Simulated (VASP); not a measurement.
**Si in VASP: how settings move the PBE single point**

Aim: see what changed inputs do to the PBE single point of Si in the lonsdaleite structure, under -1.0 % strain along z alone.

Code: VASP 6.6.1. PAW datasets, plane waves. (Simulation; spin polarisation is off (in the reference).)

**1. The structure to begin with**

The cell comes from an earlier relaxation with r2SCAN in another program, then strained, with the atoms relaxed again. Some of the altered inputs switch spin polarisation on.

The symmetry is P6_3/mmc (No. 194, hexagonal); conventional cell a = 3.832 Å, c = 6.278 Å, 19.96 Å³ an atom. Around Si lie 4 Si at 2.35 Å.

Structure file:

```cif
data_structure
_symmetry_space_group_name_H-M 'P 1'
_symmetry_Int_Tables_number 1
_cell_length_a 3.8321
_cell_length_b 3.8321
_cell_length_c 6.2778
_cell_angle_alpha 90.000
_cell_angle_beta 90.000
_cell_angle_gamma 120.000
_cell_volume 79.84
loop_
_atom_site_label
_atom_site_type_symbol
_atom_site_fract_x
_atom_site_fract_y
_atom_site_fract_z
_atom_site_occupancy
Si1 Si 0.33333 0.66667 0.99995 1
Si2 Si 0.66667 0.33333 0.49995 1
Si3 Si 0.33333 0.66667 0.37505 1
Si4 Si 0.66667 0.33333 0.87505 1
```

**2. Reference**

INCAR reads:

```
ENCUT = 520.000000
SIGMA = 0.020000
EDIFF = 1.00e-07
GGA = PE
PREC = Accurate
IBRION = -1
ISIF = 2
ISMEAR = -1
NBANDS = 16
NELM = 120
NSW = 0
LASPH = .TRUE.
LCHARG = .FALSE.
LWAVE = .FALSE.
LREAL = .FALSE.
```

KPOINTS reads:

```
KPOINTS created by Atomic Simulation Environment
0
Gamma
12 12 4
0 0 0
```

POSCAR reads:

```
Si
 1.0000000000000000
     3.8321295590073570    0.0000000000000000    0.0000000000000000
    -1.9160647795036785    3.3187215486936292    0.0000000000000000
     0.0000000000000000    0.0000000000000000    6.2778046918000001
 Si
   4
Cartesian
 -0.0000000000000000  2.2124810324624193 -0.0003104943132887
  1.9160647795036783  1.1062405162312097  3.1385918515867117
 -0.0000000000000000  2.2124810324624193  2.3544872537382888
  1.9160647795036783  1.1062405162312097  5.4933895996382880
```

A file KPOINTS_OPT adds named points for the levels; it doesn't enter the self-consistent loop.

Potentials: the recommended PBE PAW datasets, 16 valence electrons.

Command:

```console
$ mpirun -np 1 vasp_std
```

The closing lines of the self-consistent loop in OSZICAR:

```text
DAV:  12    -0.216417959100E+02   -0.15191E-05   -0.19959E-06  2096   0.751E-03    0.103E-03
DAV:  13    -0.216417956950E+02    0.21499E-06   -0.11743E-07  2224   0.176E-03    0.836E-04
DAV:  14    -0.216417957321E+02   -0.37137E-07   -0.10256E-08  1336   0.659E-04
   1 F= -.21641796E+02 E0= -.21641796E+02  d E =-.319833E-06
```

Run time: 65 s. Hardware: 1 MPI rank of Intel Xeon Platinum 8488C, shared host; peak memory 0.24 GiB.

It gives: energy (σ→0) -21.6418 eV, pressure 2.17 GPa, gap on the mesh 0.37 eV.

**3. Altered input 1**

INCAR reads:

```
EDIFF = 1.00e-07
GGA = PE
PREC = Accurate
IBRION = -1
ISIF = 2
NBANDS = 16
NELM = 120
NSW = 0
LASPH = .TRUE.
LCHARG = .FALSE.
LWAVE = .FALSE.
LREAL = .FALSE.
ISMEAR = -5
SIGMA = 0.3
ENCUT = 500
ISPIN = 2
MAGMOM = -2 2 -2 -2
```

KPOINTS is that of step 2.

POSCAR is that of step 2.

Command:

```console
$ mpirun -np 1 vasp_std
```

Printed to the terminal (iteration lines stand in OSZICAR):

```text
POSCAR found type information on POSCAR Si
 POSCAR found :  1 types and       4 ions
 LDA part: xc-table for (Slater+PW92), standard interpolation
 POSCAR, INCAR and KPOINTS ok, starting setup
 FFT: planning ... GRIDC
 FFT: planning ... GRID_SOFT
 FFT: planning ... GRID
 WAVECAR not read
 entering main loop
```

OSZICAR:

```text
N       E                     dE             d eps       ncg     rms          rms(c)
DAV:   1     0.275742148491E+02    0.27574E+02   -0.58262E+03  4416   0.768E+02
DAV:   2    -0.176453092613E+02   -0.45220E+02   -0.41341E+02  5976   0.120E+02
DAV:   3    -0.194389519072E+02   -0.17936E+01   -0.17829E+01  5992   0.225E+01
DAV:   4    -0.194592570400E+02   -0.20305E-01   -0.20343E-01  5440   0.310E+00
DAV:   5    -0.194596173748E+02   -0.36033E-03   -0.36136E-03  6128   0.387E-01    0.102E+01
DAV:   6    -0.215094359092E+02   -0.20498E+01   -0.16516E+00  5952   0.781E+00    0.530E+00
DAV:   7    -0.216723081713E+02   -0.16287E+00   -0.44078E-01  5880   0.367E+00    0.333E+00
DAV:   8    -0.216291429962E+02    0.43165E-01   -0.65303E-02  6240   0.145E+00    0.104E+00
DAV:   9    -0.216383836991E+02   -0.92407E-02   -0.25920E-02  4960   0.858E-01    0.254E-01
DAV:  10    -0.216411326907E+02   -0.27490E-02   -0.37084E-03  5832   0.383E-01    0.113E-01
DAV:  11    -0.216415287479E+02   -0.39606E-03   -0.35274E-04  5624   0.110E-01    0.676E-02
DAV:  12    -0.216417046423E+02   -0.17589E-03   -0.12377E-04  5128   0.621E-02    0.329E-02
DAV:  13    -0.216417587351E+02   -0.54093E-04   -0.55702E-05  5296   0.427E-02    0.110E-02
DAV:  14    -0.216417638167E+02   -0.50815E-05   -0.54480E-06  5832   0.139E-02    0.481E-03
DAV:  15    -0.216417652555E+02   -0.14389E-05   -0.16385E-06  5456   0.694E-03    0.160E-03
DAV:  16    -0.216417655488E+02   -0.29323E-06   -0.27334E-07  5680   0.294E-03    0.100E-03
DAV:  17    -0.216417655941E+02   -0.45386E-07   -0.37576E-08  3640   0.115E-03
   1 F= -.21641766E+02 E0= -.21641766E+02  d E =0.000000E+00  mag=     0.0000
```

Parts of OUTCAR:

```text
k-points           NKPTS =     69   k-points in BZ     NKDIM =     69   number of bands    NBANDS=     16

   NELECT =      16.0000    total number of electrons

   dimension x,y,z NGX =    28 NGY =   28 NGZ =   48
   dimension x,y,z NGXF=    56 NGYF=   56 NGZF=   96

  energy-cutoff  :      500.00
  volume of cell :       79.84
      direct lattice vectors                 reciprocal lattice vectors
     3.832129559  0.000000000  0.000000000     0.260951511  0.150660425  0.000000000
    -1.916064780  3.318721549  0.000000000     0.000000000  0.301320851  0.000000000
     0.000000000  0.000000000  6.277804692     0.000000000  0.000000000  0.159291352

 k-points in reciprocal lattice and weights: KPOINTS created by Atomic Simulation Env
   0.00000000  0.00000000  0.00000000       0.002
   0.08333333  0.00000000  0.00000000       0.010
   0.16666667  0.00000000  0.00000000       0.010
   0.25000000  0.00000000  0.00000000       0.010
   0.33333333  0.00000000  0.00000000       0.010
   0.41666667  0.00000000  0.00000000       0.010
   0.50000000  0.00000000  0.00000000       0.005
   0.08333333  0.08333333  0.00000000       0.010
[... 61 more k-points ...]

 E-fermi :   6.1715

 k-point     1 :       0.0000    0.0000    0.0000
  band No.  band energies     occupation
      1      -6.1375      1.00000
      2      -3.7852      1.00000
      3      -1.1267      1.00000
      4       4.5306      1.00000
      5       4.5306      1.00000
      6       5.8096      1.00000
      7       6.0970      1.00000
      8       6.0970      1.00000
      9       7.0629      0.00000
     10       8.0706      0.00000
     11       8.0706      0.00000
     12       8.6113      0.00000
     13       9.6699      0.00000
     14      10.2852      0.00000
     15      10.2852      0.00000
     16      11.9942      0.00000

 k-point     2 :       0.0833    0.0000    0.0000
  band No.  band energies     occupation
      1      -6.0567      1.00000
      2      -3.7027      1.00000
      3      -1.0838      1.00000
      4       3.8416      1.00000
      5       4.3616      1.00000
      6       5.4814      1.00000
      7       5.6790      1.00000
      8       5.9460      1.00000
      9       7.5079      0.00000
     10       8.2336      0.00000
     11       8.3258      0.00000
     12       8.6899      0.00000
     13       9.9135      0.00000
     14      10.5348      0.00000
     15      10.5956      0.00000
     16      11.4965      0.00000

 k-point     3 :       0.1667    0.0000    0.0000
  band No.  band energies     occupation
      1      -5.8162      1.00000
      2      -3.4568      1.00000
      3      -0.9832      1.00000
      4       2.6593      1.00000
      5       3.9865      1.00000
      6       4.2618      1.00000
      7       5.2967      1.00000
      8       5.6019      1.00000
      9       7.4161      0.00000
     10       8.8734      0.00000
     11       8.9187      0.00000
     12       9.3440      0.00000
     13       9.5843      0.00000
     14      10.7451      0.00000
     15      11.4150      0.00000
     16      11.7259      0.00000

[... the tables of k-points 4 to 69 left out ...]

  Total        0.8089637      0.8089637      1.6198469      0.0000000      0.0000000      0.0000000
  in kB       16.2338228     16.2338228     32.5061654      0.0000000      0.0000000      0.0000000
  external PRESSURE =      21.6579370 kB  Pullay stress =       0.0000000 kB

 POSITION                                       TOTAL-FORCE (eV/Angst)
 -----------------------------------------------------------------------------------
      0.00000      2.21248      6.27749         0.000000      0.000000     -0.009812
      1.91606      1.10624      3.13859         0.000000     -0.000000     -0.009811
      0.00000      2.21248      2.35449         0.000000      0.000000      0.009809
      1.91606      1.10624      5.49339        -0.000000      0.000000      0.009814
 -----------------------------------------------------------------------------------
    total drift:                               -0.000000      0.000000     -0.000000

  FREE ENERGIE OF THE ION-ELECTRON SYSTEM (eV)
  ---------------------------------------------------
  free  energy   TOTEN  =       -21.6417655941 eV

  energy  without entropy=      -21.6417655941  energy(sigma->0) =      -21.64176559
```

It took 2.1 min on 1 MPI rank of Intel Xeon Platinum 8488C, shared host; peak memory 0.27 GiB.

Changed: ISMEAR = -5, SIGMA = 0.3, ENCUT = 500, ISPIN = 2, MAGMOM = -2 2 -2 -2. VASP runs to the end. Against the reference the energy moves by less than 0.1 meV/atom. The run starts with moments and ends with 0.00 μB a cell: no net moment is left.

**4. Altered input 2**

INCAR reads:

```
ENCUT = 520.000000
SIGMA = 0.020000
GGA = PE
PREC = Accurate
IBRION = -1
ISIF = 2
ISMEAR = -1
NBANDS = 16
NSW = 0
LASPH = .TRUE.
LCHARG = .FALSE.
LWAVE = .FALSE.
LREAL = .FALSE.
ADDGRID = .TRUE.
EDIFF = 1e-05
NELM = 98
```

KPOINTS is that of step 2.

POSCAR is that of step 2.

Command:

```console
$ mpirun -np 1 vasp_std
```

Standard output, without the iteration lines:

```text
POSCAR found type information on POSCAR Si
 POSCAR found :  1 types and       4 ions
 LDA part: xc-table for (Slater+PW92), standard interpolation
 POSCAR, INCAR and KPOINTS ok, starting setup
 FFT: planning ... GRIDC
 FFT: planning ... GRID_SOFT
 FFT: planning ... GRID
 WAVECAR not read
 entering main loop
```

OSZICAR:

```text
N       E                     dE             d eps       ncg     rms          rms(c)
DAV:   1     0.267540935188E+02    0.26754E+02   -0.59747E+03  1824   0.819E+02
DAV:   2    -0.200939876697E+02   -0.46848E+02   -0.42400E+02  2512   0.122E+02
DAV:   3    -0.219879046192E+02   -0.18939E+01   -0.18774E+01  2376   0.229E+01
DAV:   4    -0.220098490138E+02   -0.21944E-01   -0.21937E-01  2328   0.316E+00
DAV:   5    -0.220102270498E+02   -0.37804E-03   -0.37799E-03  2440   0.395E-01    0.693E+00
DAV:   6    -0.217556643514E+02    0.25456E+00   -0.10223E-01  2192   0.151E+00    0.423E+00
DAV:   7    -0.216388974360E+02    0.11677E+00   -0.21547E-01  2216   0.229E+00    0.247E-01
DAV:   8    -0.216411608327E+02   -0.22634E-02   -0.15084E-02  2256   0.613E-01    0.105E-01
DAV:   9    -0.216416819845E+02   -0.52115E-03   -0.66091E-04  2368   0.148E-01    0.813E-02
DAV:  10    -0.216417938843E+02   -0.11190E-03   -0.13357E-04  2120   0.581E-02    0.151E-02
DAV:  11    -0.216417944833E+02   -0.59908E-06   -0.26899E-06  1856   0.102E-02
   1 F= -.21641794E+02 E0= -.21641794E+02  d E =-.320843E-06
```

OUTCAR, selected sections:

```text
k-points           NKPTS =     57   k-points in BZ     NKDIM =     57   number of bands    NBANDS=     16

   NELECT =      16.0000    total number of electrons

   dimension x,y,z NGX =    30 NGY =   30 NGZ =   48
   dimension x,y,z NGXF=    60 NGYF=   60 NGZF=   96

  energy-cutoff  :      520.00
  volume of cell :       79.84
      direct lattice vectors                 reciprocal lattice vectors
     3.832129559  0.000000000  0.000000000     0.260951511  0.150660425  0.000000000
    -1.916064780  3.318721549  0.000000000     0.000000000  0.301320851  0.000000000
     0.000000000  0.000000000  6.277804692     0.000000000  0.000000000  0.159291352

 k-points in reciprocal lattice and weights: KPOINTS created by Atomic Simulation Env
   0.00000000  0.00000000  0.00000000       0.002
   0.08333333  0.00000000  0.00000000       0.010
   0.16666667  0.00000000  0.00000000       0.010
   0.25000000  0.00000000  0.00000000       0.010
   0.33333333  0.00000000  0.00000000       0.010
   0.41666667  0.00000000  0.00000000       0.010
   0.50000000  0.00000000  0.00000000       0.005
   0.08333333  0.08333333  0.00000000       0.010
[... 49 more k-points ...]

 E-fermi :   6.2789

 k-point     1 :       0.0000    0.0000    0.0000
  band No.  band energies     occupation
      1      -6.1377      2.00000
      2      -3.7854      2.00000
      3      -1.1269      2.00000
      4       4.5303      2.00000
      5       4.5303      2.00000
      6       5.8094      2.00000
      7       6.0968      1.99978
      8       6.0968      1.99978
      9       7.0625      0.00000
     10       8.0706      0.00000
     11       8.0706      0.00000
     12       8.6111      0.00000
     13       9.6695      0.00000
     14      10.2852      0.00000
     15      10.2852      0.00000
     16      11.9941      0.00000

 k-point     2 :       0.0833    0.0000    0.0000
  band No.  band energies     occupation
      1      -6.0569      2.00000
      2      -3.7029      2.00000
      3      -1.0840      2.00000
      4       3.8413      2.00000
      5       4.3614      2.00000
      6       5.4812      2.00000
      7       5.6788      2.00000
      8       5.9458      2.00000
      9       7.5076      0.00000
     10       8.2334      0.00000
     11       8.3258      0.00000
     12       8.6897      0.00000
     13       9.9133      0.00000
     14      10.5346      0.00000
     15      10.5956      0.00000
     16      11.4965      0.00000

 k-point     3 :       0.1667    0.0000    0.0000
  band No.  band energies     occupation
      1      -5.8165      2.00000
      2      -3.4570      2.00000
      3      -0.9833      2.00000
      4       2.6591      2.00000
      5       3.9863      2.00000
      6       4.2616      2.00000
      7       5.2965      2.00000
      8       5.6017      2.00000
      9       7.4158      0.00000
     10       8.8734      0.00000
     11       8.9185      0.00000
     12       9.3438      0.00000
     13       9.5842      0.00000
     14      10.7449      0.00000
     15      11.4149      0.00000
     16      11.7269      0.00000

[... the tables of k-points 4 to 57 left out ...]

  Total        0.8118142      0.8118142      1.6229403      0.0000000     -0.0000000      0.0000000
  in kB       16.2910254     16.2910254     32.5682430      0.0000000     -0.0000000      0.0000000
  external PRESSURE =      21.7167646 kB  Pullay stress =       0.0000000 kB

 POSITION                                       TOTAL-FORCE (eV/Angst)
 -----------------------------------------------------------------------------------
      0.00000      2.21248      6.27749         0.000000     -0.000000     -0.009733
      1.91606      1.10624      3.13859        -0.000000     -0.000000     -0.009733
      0.00000      2.21248      2.35449         0.000000     -0.000000      0.009733
      1.91606      1.10624      5.49339        -0.000000      0.000000      0.009733
 -----------------------------------------------------------------------------------
    total drift:                               -0.000000      0.000000     -0.000000

  FREE ENERGIE OF THE ION-ELECTRON SYSTEM (eV)
  ---------------------------------------------------
  free  energy   TOTEN  =       -21.6417944833 eV

  energy  without entropy=      -21.6417941625  energy(sigma->0) =      -21.64179432
```

It took 60 s on 1 MPI rank of Intel Xeon Platinum 8488C, shared host; peak memory 0.27 GiB.

Changed: ADDGRID = .TRUE., EDIFF = 1e-05, NELM = 98. The run ends normally. Against the reference the energy moves by less than 0.1 meV/atom.

**5. Altered input 3**

INCAR: that of step 2 with these lines changed.

```diff
@@ -3,3 +3,2 @@
 EDIFF = 1.00e-07
-GGA = PE
 PREC = Accurate
@@ -15 +14,4 @@
 LREAL = .FALSE.
+AMIX = 0.6
+IVDW = 12
+METAGGA = MS2
```

KPOINTS is that of step 2.

POSCAR is that of step 2.

Command:

```console
$ mpirun -np 1 vasp_std
```

Printed to the terminal (iteration lines stand in OSZICAR):

```text
POSCAR found type information on POSCAR Si
 POSCAR found :  1 types and       4 ions
 -----------------------------------------------------------------------------
|                                                                             |
|                                                                             |
|     You enforced a specific xc type in the INCAR file but a different       |
|     I HOPE YOU KNOW WHAT YOU ARE DOING!                                     |
|                                                                             |
 -----------------------------------------------------------------------------

 -----------------------------------------------------------------------------
|                                                                             |
|     EEEEEEE  RRRRRR   RRRRRR   OOOOOOO  RRRRRR      ###     ###     ###     |
|     E        R     R  R     R  O     O  R     R     ###     ###     ###     |
|     E        R     R  R     R  O     O  R     R     ###     ###     ###     |
|     EEEEE    RRRRRR   RRRRRR   O     O  RRRRRR       #       #       #      |
|     E        R   R    R   R    O     O  R   R                               |
|     E        R    R   R    R   O     O  R    R      ###     ###     ###     |
|     EEEEEEE  R     R  R     R  OOOOOOO  R     R     ###     ###     ###     |
|                                                                             |
|     Unsupported xc functional, please specify VDW_S6, VDW_S8, VDW_A1        |
|     and VDW_A2 in the INCAR file.                                           |
|                                                                             |
|       ---->  I REFUSE TO CONTINUE WITH THIS SICK JOB ... BYE!!! <----       |
|                                                                             |
 -----------------------------------------------------------------------------

1
```

Run time: 0.8 s. Hardware: 1 MPI rank of Intel Xeon Platinum 8488C, shared host.

Changed: AMIX = 0.6, IVDW = 12, METAGGA = MS2. VASP stops before the first electronic step. Its message: «Unsupported xc functional, please specify VDW_S6, VDW_S8, VDW_A1 and VDW_A2 in the INCAR file. ---->  I REFUSE TO CONTINUE WITH THIS SICK JOB ... BYE!!! <----
» The functional is now MS2, on datasets made with PBE.

(Continued in part 2 of 2.)
